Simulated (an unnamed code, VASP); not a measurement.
# SnTe: VASP beside the unnamed code, part 2 of 2

Wanted: the spread between two codes on one cell, functional and k mesh. Of the first pair: The structure shown is the start of the unnamed-code relaxation below; VASP solves that cell, so the two are compared at the walk's first step.

VASP 6.6.1 and the unnamed code.

So far: The starting structure; the unnamed code: relaxation, PBE; VASP: single point, PBE, start cell, pair 1.

## Step 3: VASP: single point, PBE, start cell, pair 1 (continued)

Level of this step: PBE; plane waves and PAW (Sn_d, Te) (VASP).

Numbers of over 12 decimals in the logs are rounded to 6 here.

OUTCAR, selected parts (step 3):

```text
ion  position               nearest neighbor table
   1  0.100  0.000  0.543-   4 2.63   3 2.93   3 2.93   3 3.70   3 3.70
   2  0.600  0.500  0.457-   3 2.63   4 2.93   4 2.93   4 3.70   4 3.70
   3  0.500  0.500  0.536-   2 2.63   1 2.93   1 2.93   1 3.70   1 3.70
   4  0.000  0.000  0.464-   1 2.63   2 2.93   2 2.93   2 3.70   2 3.70

  LATTYP: Found a simple orthorhombic cell.
 ALAT       =     4.2126180000
 B/A-ratio  =     1.1999998576
 C/A-ratio  =     7.7861320443

 Subroutine GETGRP returns: Found  4 space group operations
 (whereof  2 operations were pure point group operations)

The static configuration has the point symmetry C_1h.
 The point group associated with its full space group is C_2v.

 Found     12 irreducible k-points:

   k-points           NKPTS =     12   k-points in BZ     NKDIM =     12   number of bands    NBANDS=     26

   dimension x,y,z NGX =    36 NGY =   28 NGZ =  216
   dimension x,y,z NGXF=    72 NGYF=   56 NGZF=  432

   ENCUT  =  400.0 eV  29.40 Ry    5.42 a.u.   8.24  6.87 53.49*2*pi/ulx,y,z

   NELECT =      40.0000    total number of electrons

 k-points in reciprocal lattice and weights: Automatic mesh
   0.00000000  0.00000000  0.00000000       0.042
   0.25000000  0.00000000  0.00000000       0.083
   0.50000000  0.00000000  0.00000000       0.042
   0.00000000  0.16666667  0.00000000       0.083
   0.25000000  0.16666667  0.00000000       0.167
   0.50000000  0.16666667  0.00000000       0.083
   0.00000000  0.33333333  0.00000000       0.083
   0.25000000  0.33333333  0.00000000       0.167
   0.50000000  0.33333333  0.00000000       0.083
   0.00000000  0.50000000  0.00000000       0.042
   0.25000000  0.50000000  0.00000000       0.083
   0.50000000  0.50000000  0.00000000       0.042

 dipolmoment           0.000000      0.000000      0.000000 electrons x Angstroem

 average (electrostatic) potential at core
       1-109.3711       2-109.3711       3 -96.7740       4 -96.7740

 E-fermi :  -2.1814

 k-point     1 :       0.0000    0.0000    0.0000
  band No.  band energies     occupation
    ...
     16      -6.1592      2.00000
     17      -5.2416      2.00000
     18      -4.0608      2.00000
     19      -3.5297      2.00000
     20      -2.6310      2.00000
     21      -0.9860      0.00000
     22      -0.2590      0.00000
     23       0.1933      0.00000
     24       0.4717      0.00000
     25       1.4540      0.00000
    ...

 k-point     2 :       0.2500    0.0000    0.0000
  band No.  band energies     occupation
    ...
     16      -5.2718      2.00000
     17      -4.9292      2.00000
     18      -3.5857      2.00000
     19      -3.3000      2.00000
     20      -2.9713      2.00000
     21      -0.8775      0.00000
     22      -0.5139      0.00000
     23      -0.1318      0.00000
     24       0.1049      0.00000
     25       1.4324      0.00000
    ...

 k-point     3 :       0.5000    0.0000    0.0000
  band No.  band energies     occupation
    ...
     16      -4.8593      2.00000
     17      -4.1584      2.00000
     18      -4.1584      2.00000
     19      -3.1728      2.00000
     20      -3.1728      2.00000
     21      -0.6619      0.00000
     22      -0.6618      0.00000
     23       0.0316      0.00000
     24       0.0316      0.00000
     25       0.6734      0.00000
    ...

  Total        2.6263775      3.5230781     11.9488935      0.0000000      0.0000000      0.0000000
  in kB        6.0243270      8.0811590     27.4081093      0.0000000      0.0000000      0.0000000
  external PRESSURE =      13.8378651 kB  Pullay stress =       0.0000000 kB

  energy-cutoff  :      400.00
  volume of cell :      698.49
      direct lattice vectors                 reciprocal lattice vectors
     5.055141000  0.000000000  0.000000000     0.197818419  0.000000000  0.000000000
     0.000000000  4.212618000  0.000000000     0.000000000  0.237382075  0.000000000
     0.000000000  0.000000000 32.800000000     0.000000000  0.000000000  0.030487805

 POSITION                                       TOTAL-FORCE (eV/Angst)
 -----------------------------------------------------------------------------------
      0.50551      0.00000     17.80421        -0.085490      0.000000      2.275827
      3.03308      2.10631     14.99579        -0.085490      0.000000     -2.275827
      2.52757      2.10631     17.57953         0.085490      0.000000      2.371740
      0.00000      0.00000     15.22047         0.085490      0.000000     -2.371740
 -----------------------------------------------------------------------------------
    total drift:                               -0.000422     -0.000000     -0.000023

  FREE ENERGIE OF THE ION-ELECTRON SYSTEM (eV)
  ---------------------------------------------------
  free  energy   TOTEN  =       -14.0754649520 eV

  energy  without entropy=      -14.0754649520  energy(sigma->0) =      -14.07546495

 vacuum level on the upper side and lower side of the slab         1.945         1.945

 total charge
# of ion       s       p       d       tot
------------------------------------------
    1        1.332   0.915   9.993  12.240
    2        1.332   0.915   9.993  12.240
    3        1.379   2.044   0.034   3.458
    4        1.379   2.044   0.034   3.458
--------------------------------------------------
tot          5.423   5.918  20.055  31.396

[... 3 further parts left out ...]
```

## Step 4: Side by side

Known differences besides the potentials themselves: the unnamed code cuts the interaction across the vacuum, VASP repeats the sheet with a dipole correction (LDIPOL); the data sets hold 60 valence electrons in the unnamed code (on its default PAW (the set named soft_2) files) and 40 in VASP; the cutoff is 420 eV in the unnamed code and 400 eV in VASP. Total energies have different zeros and are not compared.

Forces (eV/Å; atoms numbered as in POSCAR):

| atom | unnamed code x, y, z | VASP x, y, z |
| --- | --- | --- |
| Sn1 | -0.076, 0.000, 2.242 | -0.085, 0.000, 2.276 |
| Sn2 | -0.076, 0.000, -2.242 | -0.085, 0.000, -2.276 |
| Te3 | 0.076, 0.000, 2.347 | 0.085, 0.000, 2.372 |
| Te4 | 0.076, 0.000, -2.347 | 0.085, 0.000, -2.372 |

The forces differ by 18 meV/Å r.m.s., which is 1.3 % of the r.m.s. force of 1.343 eV/Å (both taken over all components). Where the cell holds vacuum, a pressure given here is an average over it and none of the material.

## Step 5: unnamed code: relaxation, PBE

This run makes the geometry at which the two programs are then compared.

The structure compared here is the end of the unnamed-code relaxation.

This is the run of step 2 again, met here at its other cell.

## Step 6: VASP: single point, PBE, relaxed cell, pair 2

The same cell, functional, mesh and smearing now go to VASP, with its own data sets.

INCAR

```
SYSTEM = SnTe
PREC = Accurate
ENCUT = 400
EDIFF = 1E-06
NELM = 120
ISMEAR = -1
SIGMA = 0.02
LREAL = .FALSE.
ALGO = Normal
GGA = PE
NBANDS = 26
LORBIT = 11
LWAVE = .FALSE.
LCHARG = .FALSE.
ISIF = 2
LDIPOL = .TRUE.
IDIPOL = 3
DIPOL = 0.5 0.5 0.5
LVHAR = .TRUE.
LASPH = .TRUE.
GGA_COMPAT = .FALSE.
EFERMI = MIDGAP
NELMDL = -8
KPAR = 2
```

POSCAR

```
SnTe
1.0
    4.5594486497      0.0000000000      0.0000000000
    0.0000000000      4.5616783254      0.0000000000
    0.0000000000      0.0000000000     32.8000000000
Sn Te
2 2
Direct
    0.0553144511      0.0000000000      0.5406686935
    0.5553144511      0.5000000000      0.4593313065
    0.5446855489      0.5000000000      0.5481329358
    0.0446855489      0.0000000000      0.4518670642
```

KPOINTS

```
Automatic mesh
0
Gamma
4 6 1
0 0 0
```

PAW data sets: Sn_d and Te (PBE family, release 64).

Command:

```sh
mpirun -np 2 vasp_std
```

The log of the run:

```text
[... set-up lines as in an earlier step ...]
 entering main loop
       N       E                     dE             d eps       ncg     rms          rms(c)
DAV:   1     0.232278493497E+03    0.23228E+03   -0.14702E+04   856   0.930E+02
DAV:   2     0.896914894397E+01   -0.22331E+03   -0.21959E+03   780   0.233E+02
DAV:   3    -0.142823410994E+02   -0.23251E+02   -0.23167E+02   766   0.886E+01
DAV:   4    -0.150695261461E+02   -0.78719E+00   -0.78598E+00   850   0.195E+01
[...]
DAV:  28    -0.148972027420E+02   -0.28638E-05   -0.61534E-08   430   0.670E-04    0.496E-04
DAV:  29    -0.148972038697E+02   -0.11278E-05   -0.23926E-08   426   0.476E-04    0.508E-04
DAV:  30    -0.148972043898E+02   -0.52003E-06   -0.73694E-09   406   0.313E-04
   1 F= -.14897204E+02 E0= -.14897204E+02  d E =-.177849E-14
```

Hardware: 2 MPI ranks of AMD EPYC 9R45 (Zen 5), shared host.

OUTCAR, selected parts (step 6):

```text
  Total       -0.0488115     -0.0574946      0.0242365      0.0000000      0.0000000      0.0000000
  in kB       -0.1146363     -0.1350290      0.0569206      0.0000000      0.0000000      0.0000000
  external PRESSURE =      -0.0642482 kB  Pullay stress =       0.0000000 kB

 POSITION                                       TOTAL-FORCE (eV/Angst)
 -----------------------------------------------------------------------------------
      0.25220      0.00000     17.73393        -0.002241      0.000000      0.009284
      2.53193      2.28084     15.06607        -0.002241      0.000000     -0.009284
      2.48347      2.28084     17.97876         0.002241      0.000000      0.012588
      0.20374      0.00000     14.82124         0.002241      0.000000     -0.012588
 -----------------------------------------------------------------------------------
    total drift:                               -0.003893     -0.000000      0.000010

  FREE ENERGIE OF THE ION-ELECTRON SYSTEM (eV)
  ---------------------------------------------------
  free  energy   TOTEN  =       -14.8972043898 eV

  energy  without entropy=      -14.8972043898  energy(sigma->0) =      -14.89720439

[... 1 part as in an earlier step ...]

[... 2 further parts left out ...]
[key lines of the parts left out:]
E-fermi :  -1.7588
```

## Step 7: Differences

What differs besides the data sets and the points named for the pairs above, as far as they apply: the data sets hold 60 valence electrons in the unnamed code (on its default PAW (the set named soft_2) files) and 40 in VASP. Total energies have different zeros and are not compared.

Compared:

| quantity | unnamed code | VASP | difference |
| --- | --- | --- | --- |
| gap on the k mesh (eV) | 1.329 | 1.324 | +0.005 |

The largest component of a force difference here is 12 meV/Å. A gap on the mesh is an upper bound, since the band edges may lie between its points. Where the cell holds vacuum, a pressure given here is an average over it and none of the material.

## Step 8: Outcome

```
r.m.s. force difference (single point, PBE, start cell, pair 1)           : 1.3 % of the r.m.s. force
difference in gap on the k mesh (single point, PBE, relaxed cell, pair 2) : 0.0046 eV
r.m.s. force difference (single point, PBE, relaxed cell, pair 2)         : 7 meV/Å
```

**Reading.** The r.m.s. force difference is 7 meV/Å (single point, PBE, relaxed cell, pair 2), within the 12 meV/Å picked in this series as the mark of a large difference. The data sets hold unlike numbers of valence electrons (60 in the unnamed code and 40 in VASP), so part of the differences may come from the potentials. Such differences can come from data sets, numerical settings and the points named under the comparisons, not from the functional's error against experiment.

[Lines on the potential files, build, host, timing and source positions are cut from VASP's logs without a mark.]

[Logs are printed without paths, hosts, clocks, repeated set-up lines and the standing remarks that a program may print on its own settings, such as how far it seeks lower states.]

[Hosts, paths, dates, database ids (printed as entryN), source tags and the programs' standing remarks are cut or masked in the printed files.]

[VASP runs that did not converge can be left out without a line of their own.]
